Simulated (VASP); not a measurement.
```xyz
1
Lattice="-1.8777 1.8777 1.8777 1.8777 -1.8777 1.8777 1.8777 1.8777 -1.8777" Properties=species:S:1:pos:R:3 pbc="T T T"
K      0.0000     0.0000     0.0000
```

Computed with PBEsol GGA, VASP's PBE PAW potentials (set 64) (plane waves; VASP 6.6.1). Run with 500 eV cut-off, 14×14×14 Γ-centred mesh, first-order Methfessel-Paxton smearing of 0.10 eV, potentials K_sv.

Energy and stress use the plane-wave basis of the starting cell.

Problem. The ions, cell shape and volume at an external pressure of 30.0 GPa are relaxed. Predict the relaxed structure.

Solution. 
```xyz
1
Lattice="-1.7472 1.7472 1.7472 1.7472 -1.7472 1.7472 1.7472 1.7472 -1.7472" Properties=species:S:1:pos:R:3 pbc="T T T"
K      0.0000     0.0000     0.0000
```
Space group Im-3m (229), at a tolerance of 0.03 Å.

Problem. How do energy and volume change from the first to the last step?

Solution. The energy (σ→0) changes by +796.5 meV/atom and the volume by -19.4 %, in 3 ionic steps.

This is K held in the bcc structure, which is not its stable phase at such pressures. The starting cell is already compressed, at about 20 GPa, and this run relaxes it under an external pressure of 30 GPa. Symmetry was kept, so distortions that lower it aren't found.
